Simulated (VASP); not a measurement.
# LaSb (P6_3mc) in VASP: relaxation of cell and atoms with PBEsol

Aim: the relaxation of cell and atoms of LaSb with PBEsol.

Program: VASP 6.6.1. These are calculated values, not measurements. Logs are shortened: lines on timing, memory, paths and dates and some standing lists are left out, and cuts for length are marked.

### Step 1. The cell of the first run

The structure is hexagonal, space group P6_3mc (No. 186). The conventional cell has a = 4.956 Å, b = 4.956 Å, c = 8.117 Å, α = 90.00°, β = 90.00°, γ = 120.00°. La (site symmetry 3m) has 4 Sb at 3.04 Å within 4.0 Å. Sb (site symmetry 3m) has 4 La at 3.04 Å within 4.0 Å.

### Step 2. Relaxation of cell and atoms, PBEsol

INCAR

```
ALGO = Normal
EDIFF = 1E-6
EDIFFG = -0.01
ENCUT = 600
GGA = PS
IBRION = 2
ISIF = 3
ISMEAR = 0
LASPH = T
LCHARG = F
LREAL = F
LWAVE = F
NELM = 60
NSW = 80
PREC = Accurate
SIGMA = 0.05
```

KPOINTS

```
k-points
0
Gamma
  8 8 4
```

POSCAR

```
LaSb
1.0
    4.9563282384      0.0000000000      0.0000000000
   -2.4781641192      4.2923061639      0.0000000000
    0.0000000000      0.0000000000      8.1173213179
La Sb
2 2
Direct
    0.6666666667      0.3333333333      0.0000000000
    0.3333333333      0.6666666667      0.5000000000
    0.6666666667      0.3333333333      0.6252000000
    0.3333333333      0.6666666667      0.1252000000
```

Potentials or basis: VASP PAW PBE potentials, release 64 (La, Sb).

On the command line:

```sh
> cat potpaw_PBE.64/La/POTCAR potpaw_PBE.64/Sb/POTCAR > POTCAR
> mpirun -np 1 vasp_std > vasp.out
```

OUTCAR:

```text
EDIFF = 1E-6
   EDIFFG = -0.01
   ENCUT = 600
   GGA = PS
   IBRION = 2
   ISIF = 3
   ISMEAR = 0
   LASPH = T
   LREAL = F
   NELM = 60
   NSW = 80
   PREC = Accurate

 ion  position               nearest neighbor table
   1  0.667  0.333  0.000-   4 3.04   4 3.04   4 3.04   3 3.04
   2  0.333  0.667  0.500-   3 3.04   3 3.04   3 3.04   4 3.04
   3  0.667  0.333  0.625-   2 3.04   2 3.04   2 3.04   1 3.04
   4  0.333  0.667  0.125-   1 3.04   1 3.04   1 3.04   2 3.04

  LATTYP: Found a hexagonal cell.
 ALAT       =     4.9563282384
 C/A-ratio  =     1.6377691161

  Lattice vectors:

 A1 = (   4.9563282384,   0.0000000000,   0.0000000000)
 A2 = (  -2.4781641192,   4.2923061639,   0.0000000000)
 A3 = (   0.0000000000,   0.0000000000,   8.1173213179)

Analysis of symmetry for initial positions (statically):
=====================================================================
 Subroutine PRICEL returns:
 Original cell was already a primitive cell.

 Routine SETGRP: Setting up the symmetry group for a
 hexagonal supercell.

 Subroutine GETGRP returns: Found 12 space group operations
 (whereof  6 operations were pure point group operations)
 out of a pool of 24 trial point group operations.

The static configuration has the point symmetry C_3v.
 The point group associated with its full space group is C_6v.

Analysis of symmetry for dynamics (positions and initial velocities):
=====================================================================
 Subroutine PRICEL returns:
 Original cell was already a primitive cell.

 Routine SETGRP: Setting up the symmetry group for a
 hexagonal supercell.

 Subroutine GETGRP returns: Found 12 space group operations
 (whereof  6 operations were pure point group operations)
 out of a pool of 24 trial point group operations.

The dynamic configuration has the point symmetry C_3v.
 The point group associated with its full space group is C_6v.

 Subroutine INISYM returns: Found 12 space group operations
 (whereof  6 operations are pure point group operations),
 and found     1 'primitive' translations

----------------------------------------------------------------------------------------

                                     Primitive cell

  volume of cell :     172.6885

  direct lattice vectors                    reciprocal lattice vectors
     4.956328238  0.000000000  0.000000000     0.201762263  0.116487497  0.000000000
[... 109 lines left out ...]
     AMIX     =   0.40;   BMIX     =  1.00
     AMIX_MAG =   1.60;   BMIX_MAG =  1.00
  volume/ion in A,a.u.               =      43.17       291.34
  Fermi-wavevector in a.u.,A,eV,Ry     =   0.933334  1.763745 11.852198  0.871112
  Thomas-Fermi vector in A             =   2.060025
   LORBIT       =      0    0 simple, 1 ext, 2 COOP (PROOUT), +10 PAW based schemes
   GGA     = PS    functional components
   LHFCALC =     F    Hartree Fock is set to
   AEXX    =    0.0000 exact exchange contribution
   IVDW    =     0    specifies the selected vdW correction
   LEPSILON=     F    determine dielectric tensor
   LRPA    =     F    only Hartree local field effects (RPA)
 conjugate gradient relaxation of ions
 non-spin polarized calculation
 Gauss-broadening in eV      SIGMA  =   0.05
  energy-cutoff  :      600.00
  volume of cell :      172.69
 maximum number of plane-waves:      5788
 NGX is ok and might be reduce to    40
   NGX = 19   NGY = 19   NGZ = 33

--------------------------------------- Ionic step        1  -------------------------------------------

 number of electron      32.0000002 magnetization

 Free energy of the ion-electron system (eV)
  ---------------------------------------------------
  ext. energy  EPLUGINS =         0.00000000
  ---------------------------------------------------
  free energy    TOTEN  =       -22.33281223 eV

  energy without entropy =      -22.33281223  energy(sigma->0) =      -22.33281223

------------------------ aborting loop because EDIFF is reached ----------------------------------------

  FORCE on cell =-STRESS in cart. coord.  units (eV):
  Direction    XX          YY          ZZ          XY          YZ          ZX
  --------------------------------------------------------------------------------------
  -------------------------------------------------------------------------------------
  Total        3.1717755      3.1717755      1.6789311      0.0000000      0.0000000      0.0000000
  in kB       29.4272398     29.4272398     15.5768614      0.0000000      0.0000000      0.0000000
  external PRESSURE =      24.8104470 kB  Pullay stress =       0.0000000 kB
[... 25 lines left out ...]
--------------------------------------- Ionic step        2  -------------------------------------------

 number of electron      31.9999999 magnetization

 E-fermi :   3.5090     XC(G=0):  -7.9410

 val. band max:        3.2389334209   @ k =   0.5000   0.0000   0.0000
 cond. band min:       4.6166378107   @ k =   0.3750  -0.0000   0.0000
 fundamental gap:      1.3777043897
 Fermi energy:         3.5089824422

 k-point     1 :       0.0000    0.0000    0.0000
  band No.  band energies     occupation
      1     -29.2142      2.00000
      2     -29.2089      2.00000
      3     -12.9971      2.00000
      4     -12.8825      2.00000
      5     -12.8825      2.00000
      6     -12.8645      2.00000
[... 612 lines left out ...]
  FREE ENERGIE OF THE ION-ELECTRON SYSTEM (eV)
  ---------------------------------------------------
  free  energy   TOTEN  =       -22.4258025374 eV

  energy  without entropy=      -22.4258025373  energy(sigma->0) =      -22.42580254

[... ionic steps 4 to 41 ...]

--------------------------------------- Ionic step       42  -------------------------------------------

 number of electron      32.0000000 magnetization

------------------------ aborting loop because EDIFF is reached ----------------------------------------
[... 71 lines left out ...]
--------------------------------------- Ionic step       44  -------------------------------------------

 number of electron      32.0000000 magnetization

 Free energy of the ion-electron system (eV)
  ---------------------------------------------------
  ext. energy  EPLUGINS =         0.00000000
  ---------------------------------------------------
  free energy    TOTEN  =       -23.60423634 eV

  energy without entropy =      -23.60367487  energy(sigma->0) =      -23.60395560

 E-fermi :   4.8457     XC(G=0):  -8.4511

 val. band max:        4.7779459368   @ k =   0.1250   0.0000   0.0000
 cond. band min:       4.8762154596   @ k =   0.3750   0.2500   0.0000
 fundamental gap:      0.0982695228
 Fermi energy:         4.8457239467

 k-point     1 :       0.0000    0.0000    0.0000
  band No.  band energies     occupation
      1     -27.9393      2.00000
      2     -27.9142      2.00000
      3     -11.7587      2.00000
      4     -11.7024      2.00000
      5     -11.7024      2.00000
      6     -11.6118      2.00000
[... 574 lines left out ...]
  FREE ENERGIE OF THE ION-ELECTRON SYSTEM (eV)
  ---------------------------------------------------
  free  energy   TOTEN  =       -23.6042363357 eV

  energy  without entropy=      -23.6036748656  energy(sigma->0) =      -23.60395560

 reached required accuracy - stopping structural energy minimisation
```

CONTCAR:

```text
LaSb
   1.00000000000000
     5.4854730398195919   -0.0000000000000000   -0.0000000000000000
    -2.7427365199097959    4.7505590041961421    0.0000000000000000
     0.0000000000000000    0.0000000000000000    6.3980064968092156
  La              Sb
     2     2
Direct
     0.6666666667000030    0.3333333332999970    0.0628748863632624
     0.3333333332999970    0.6666666667000030    0.5628748863632623
     0.6666666667000030    0.3333333332999970    0.5623251136367372
     0.3333333332999970    0.6666666667000030    0.0623251136367371

  0.00000000E+00  0.00000000E+00  0.00000000E+00
  0.00000000E+00  0.00000000E+00  0.00000000E+00
  0.00000000E+00  0.00000000E+00  0.00000000E+00
  0.00000000E+00  0.00000000E+00  0.00000000E+00
```

Run time: 39 min. Hardware: 1 thread of Intel Xeon 6975P-C (Granite Rapids), shared host; peak memory 0.47 GiB.

Results:

- Free energy: -23.6042 eV
- Relaxed volume: 41.68 Å³/atom
- Relaxed cell: a = 5.485 Å, b = 5.485 Å, c = 6.398 Å, α = 90.00°, β = 90.00°, γ = 120.00°
- Space group after relaxing (to 0.1 Å): P6_3/mmc (No. 194)
- Pressure after relaxing: 0.0 GPa
- Largest force after relaxing: 0.010 eV/Å
- Band gap on the k mesh: zero (bands 16 and 17 overlap by 0.15 eV)

Forces on the atoms (eV/Å):
```
La   0.000  0.000 -0.010
La   0.000  0.000 -0.010
Sb   0.000  0.000  0.010
Sb   0.000  0.000  0.010
```

Final structure:
```cif
data_structure
_symmetry_space_group_name_H-M 'P 1'
_symmetry_Int_Tables_number 1
_cell_length_a 5.4855
_cell_length_b 5.4855
_cell_length_c 6.3980
_cell_angle_alpha 90.000
_cell_angle_beta 90.000
_cell_angle_gamma 120.000
_cell_volume 166.73
loop_
_atom_site_label
_atom_site_type_symbol
_atom_site_fract_x
_atom_site_fract_y
_atom_site_fract_z
_atom_site_occupancy
La1 La 0.66667 0.33333 0.06287 1
La2 La 0.33333 0.66667 0.56287 1
Sb1 Sb 0.66667 0.33333 0.56233 1
Sb2 Sb 0.33333 0.66667 0.06232 1
```

Levels at points of the mesh, in eV from the Fermi level:
| k point | band 12 | band 13 | band 14 | band 15 | band 16 | band 17 | band 18 | band 19 | band 20 |
| --- | --- | --- | --- | --- | --- | --- | --- | --- | --- |
| (0.00, 0.00, 0.00) | -1.60 | -1.55 | -1.55 | -1.21 | 0.18 | 0.79 | 0.79 | 1.30 | 1.85 |
| (0.50, 0.00, 0.00) | -1.40 | -1.10 | -1.05 | -0.98 | -0.47 | 0.42 | 1.13 | 1.28 | 1.79 |
| (0.00, 0.00, 0.50) | -2.11 | -1.78 | -1.78 | -1.78 | -1.78 | 1.68 | 1.68 | 1.76 | 1.76 |
| (0.50, 0.00, 0.50) | -2.71 | -1.44 | -1.44 | -1.14 | -1.14 | 1.43 | 1.43 | 1.75 | 1.75 |

Caveat: semilocal functionals underestimate gaps, and a narrow one can read as zero; a cell axis changed by over 15 % at a fixed basis, so the end point is rough; the PAW data sets were made with another functional, which shifts forces and pressure a little; spin-orbit coupling is left out, which moves the levels of the heavy elements.

The gap in the log of VASP goes by the Fermi energy; the results here count the filled bands.